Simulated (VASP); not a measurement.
```yaml
crystal:
  lattice:
    - [-1.65616, 1.66900, 1.62730]
    - [1.65616, -1.66900, 1.62730]
    - [1.65616, 1.66900, -1.62730]
  atoms:
    - { symbol: Nb, position: [0.00000, 0.00000, 0.00000] }
```

The base run (VASP): PBE GGA, plane waves, VASP's PBE PAW potentials (set 64). Run with 400 eV cut-off, 14×14×14 Γ-centred mesh, first-order Methfessel-Paxton smearing of 0.10 eV, potentials Nb_sv.

One setting is varied; ΔE counts from the base run. The base run took about 30 core-seconds. The timings are rough (shared machines, no repeats); factors under 2 mean little.

```csv
setting,cost over the base run,electronic steps,ΔE (meV/atom)
base run,reference,12,0.0
"AMIX = 0.6, BMIX = 3.0, IMIX = 4",within a factor of 2,14,0.0
"AMIX = 0.2, BMIX = 1.0, IMIX = 1",about 3 times,33,0.0
"AMIX = 0.1, BMIX = 1.0, IMIX = 1",about 5 times,58,0.0
```

Left out are runs that failed, have no time on record or changed the cell.

The compound is Nb in the bcc structure. The cell was not relaxed at this level, it is distorted from the ideal structure.
